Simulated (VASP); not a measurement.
Method: LDA (Ceperley-Alder, Perdew-Zunger), VASP's LDA PAW potentials (set 64) (plane waves; VASP 6.6.1).

VASP input:

### KPOINTS
```
Automatic mesh
0
Gamma
5 7 7
0 0 0
```

POSCAR:
```
SiC
1
    4.4161818157     0.0000000000     0.0000000000
    0.0000000000     3.1251922717     0.0000000000
    0.0000000000     0.0000000000     3.0148913680
Si C
2 2
Direct
  0.0000000000   0.0000000000   0.0000000000
  0.5000000000   0.5000000000   0.5000000000
  0.2500000000   0.0000000000   0.5000000000
  0.7500000000   0.5000000000   0.0000000000
```

### INCAR
```
ENCUT=620   # plane-wave cut-off (eV)
LWAVE=.FALSE.
EDIFFG=-0.01
EDIFF=1E-6   # SCF stop (eV)
ISIF=3   # ions, shape and volume
ALGO=Normal
NELM=100   # most electronic steps
LREAL=.FALSE.   # projection in real space or not
IBRION=2
ISMEAR=0   # Gaussian
SYSTEM=SiC
PREC=Accurate
LCHARG=.FALSE.
SIGMA=0.05   # width (eV)
LASPH=.TRUE.   # aspherical one-centre terms
LATTICE_CONSTRAINTS=.FALSE. .FALSE. .TRUE.
NSW=30   # most ionic steps
```

POTCAR, in this order: Si C (LDA.64 set). Program: vasp_std.

Output of the run:

### OUTCAR
```
 ion  position               nearest neighbor table
   1  0.000  0.000  0.000-   3 1.87   3 1.87   4 1.91   4 1.91   2 3.10   2 3.10   2 3.10   2 3.10
                             2 3.10   2 3.10   2 3.10   2 3.10
   2  0.500  0.500  0.500-   4 1.87   4 1.87   3 1.91   3 1.91   1 3.10   1 3.10   1 3.10   1 3.10
                             1 3.10   1 3.10   1 3.10   1 3.10
   3  0.250  0.000  0.500-   1 1.87   1 1.87   2 1.91   2 1.91
   4  0.750  0.500  0.000-   2 1.87   2 1.87   1 1.91   1 1.91
  LATTYP: Found a simple orthorhombic cell.
 ALAT       =     3.0148913680
 B/A-ratio  =     1.0365853659
 C/A-ratio  =     1.4647896978
 Subroutine PRICEL returns following result:
  LATTYP: Found a body centered orthorhombic cell.
 ALAT       =     3.0148913680
 B/A-ratio  =     1.0365853659
 C/A-ratio  =     1.4647896978
 Subroutine GETGRP returns: Found  4 space group operations
The static configuration has the point symmetry C_2v.
The dynamic configuration has the point symmetry C_2v.
 Subroutine INISYM returns: Found  4 space group operations
 Subroutine IBZKPT returns following result:
 Found     48 irreducible k-points:

 Following reciprocal coordinates:
            Coordinates               Weight
...
```

**OSZICAR**
```
       N       E                     dE             d eps       ncg     rms          rms(c)
DAV:   1     0.396308794144E+02    0.39631E+02   -0.82202E+03  1160   0.134E+03
DAV:   2    -0.338266894295E+02   -0.73458E+02   -0.68320E+02  1664   0.205E+02
DAV:   3    -0.372285457943E+02   -0.34019E+01   -0.33826E+01  1508   0.441E+01
DAV:   4    -0.372715080506E+02   -0.42962E-01   -0.42917E-01  1436   0.579E+00
DAV:   5    -0.372722708882E+02   -0.76284E-03   -0.76273E-03  1472   0.730E-01    0.127E+01
DAV:   6    -0.333773310694E+02    0.38949E+01   -0.11680E+01  1440   0.217E+01    0.585E+00
DAV:   7    -0.332636690702E+02    0.11366E+00   -0.10862E+00  1492   0.692E+00    0.240E+00
DAV:   8    -0.332252835739E+02    0.38385E-01   -0.68385E-02  1364   0.186E+00    0.661E-01
DAV:   9    -0.332207588462E+02    0.45247E-02   -0.95976E-03  1424   0.716E-01    0.129E-01
DAV:  10    -0.332208019954E+02   -0.43149E-04   -0.56100E-04  1384   0.191E-01    0.667E-02
DAV:  11    -0.332208039330E+02   -0.19376E-05   -0.21120E-05  1440   0.432E-02    0.211E-02
DAV:  12    -0.332208023653E+02    0.15677E-05   -0.29519E-06  1344   0.123E-02    0.758E-03
DAV:  13    -0.332208022249E+02    0.14045E-06   -0.11517E-06   892   0.720E-03
   1 F= -.33220802E+02 E0= -.33220802E+02  d E =-.332208E+02
       N       E                     dE             d eps       ncg     rms          rms(c)
DAV:   1    -0.332372229693E+02   -0.16421E-01   -0.21405E+00  1348   0.126E+01    0.878E-01
DAV:   2    -0.332266244252E+02    0.10599E-01   -0.74761E-02  1384   0.230E+00    0.482E-01
DAV:   3    -0.332190299435E+02    0.75945E-02   -0.15624E-02  1428   0.107E+00    0.872E-02
DAV:   4    -0.332190422498E+02   -0.12306E-04   -0.21707E-03  1348   0.355E-01    0.481E-02
DAV:   5    -0.332190142345E+02    0.28015E-04   -0.81702E-05  1524   0.680E-02    0.242E-02
DAV:   6    -0.332190097943E+02    0.44403E-05   -0.10301E-05  1360   0.291E-02    0.113E-02
DAV:   7    -0.332190095173E+02    0.27698E-06   -0.23693E-06  1260   0.108E-02
   2 F= -.33219010E+02 E0= -.33219010E+02  d E =0.179271E-02
       N       E                     dE             d eps       ncg     rms          rms(c)
DAV:   1    -0.332364412307E+02   -0.17431E-01   -0.59613E-01  1348   0.669E+00    0.473E-01
DAV:   2    -0.332333864129E+02    0.30548E-02   -0.20316E-02  1380   0.121E+00    0.247E-01
DAV:   3    -0.332313265296E+02    0.20599E-02   -0.40707E-03  1396   0.548E-01    0.456E-02
DAV:   4    -0.332313296631E+02   -0.31334E-05   -0.58771E-04  1372   0.184E-01    0.253E-02
DAV:   5    -0.332313225488E+02    0.71143E-05   -0.17678E-05  1444   0.329E-02    0.131E-02
DAV:   6    -0.332313216062E+02    0.94258E-06   -0.30960E-06  1300   0.162E-02
   3 F= -.33231322E+02 E0= -.33231322E+02  d E =-.105194E-01
       N       E                     dE             d eps       ncg     rms          rms(c)
DAV:   1    -0.332313207157E+02    0.18331E-05   -0.18859E-04  1360   0.119E-01    0.819E-03
DAV:   2    -0.332313196059E+02    0.11098E-05   -0.67225E-06  1380   0.222E-02    0.428E-03
DAV:   3    -0.332313188891E+02    0.71672E-06   -0.13472E-06   840   0.105E-02
   4 F= -.33231319E+02 E0= -.33231319E+02  d E =-.105167E-01
       N       E                     dE             d eps       ncg     rms          rms(c)
DAV:   1    -0.332314785540E+02   -0.15895E-03   -0.11227E-02  1236   0.966E-01    0.378E-02
DAV:   2    -0.332314571388E+02    0.21415E-04   -0.12727E-04  1552   0.908E-02    0.209E-02
DAV:   3    -0.332314457474E+02    0.11391E-04   -0.24396E-05  1384   0.361E-02    0.422E-03
DAV:   4    -0.332314453150E+02    0.43235E-06   -0.20017E-06  1100   0.109E-02
   5 F= -.33231445E+02 E0= -.33231445E+02  d E =-.126426E-03
       N       E                     dE             d eps       ncg     rms          rms(c)
DAV:   1    -0.332314519670E+02   -0.62196E-05   -0.32591E-04  1232   0.164E-01    0.680E-03
DAV:   2    -0.332314513709E+02    0.59608E-06   -0.36927E-06  1504   0.154E-02
   6 F= -.33231451E+02 E0= -.33231451E+02  d E =-.132482E-03
```

**OUTCAR**
```
------------------------ aborting loop because EDIFF is reached ----------------------------------------
  FORCE on cell =-STRESS in cart. coord.  units (eV):
  Direction    XX          YY          ZZ          XY          YZ          ZX
  --------------------------------------------------------------------------------------
  Total       -2.5262713     -3.2700808      0.0174016      0.0000000      0.0000000      0.0000000
  in kB      -96.3062225   -124.6616442      0.6633827      0.0000000      0.0000000      0.0000000
  external PRESSURE =     -73.4348280 kB  Pullay stress =       0.0000000 kB
  volume of cell :       42.03
      direct lattice vectors                 reciprocal lattice vectors
     4.416181816  0.000000000  0.000000000     0.226439952  0.000000000  0.000000000
     0.000000000  3.125192272  0.000000000     0.000000000  0.319980313  0.000000000
     0.000000000  0.000000000  3.045176939     0.000000000  0.000000000  0.328388143
  FREE ENERGIE OF THE ION-ELECTRON SYSTEM (eV)
  ---------------------------------------------------
  free  energy   TOTEN  =       -33.2314513709 eV

  energy  without entropy=      -33.2314513709  energy(sigma->0) =      -33.23145137

 reached required accuracy - stopping structural energy minimisation
```
(Selected blocks of OUTCAR.)

**CONTCAR**
```
SiC
   1.00000000000000
     4.4161818156999999    0.0000000000000000    0.0000000000000000
     0.0000000000000000    3.1251922717000000    0.0000000000000000
     0.0000000000000000    0.0000000000000000    3.0451769386118093
  Si              C
     2     2
Direct
     0.9989284616922602    0.0000000000000000    0.0000000000000000
     0.4989284616922601    0.5000000000000000    0.5000000000000000
     0.2510715383077399    0.0000000000000000    0.5000000000000000
     0.7510715383077398    0.5000000000000000    0.0000000000000000
```

The compound is SiC in the zinc blende structure. This cell is a film held at an in-plane strain of +2 % and +2 %. Symmetry was kept, so distortions that lower it aren't found.
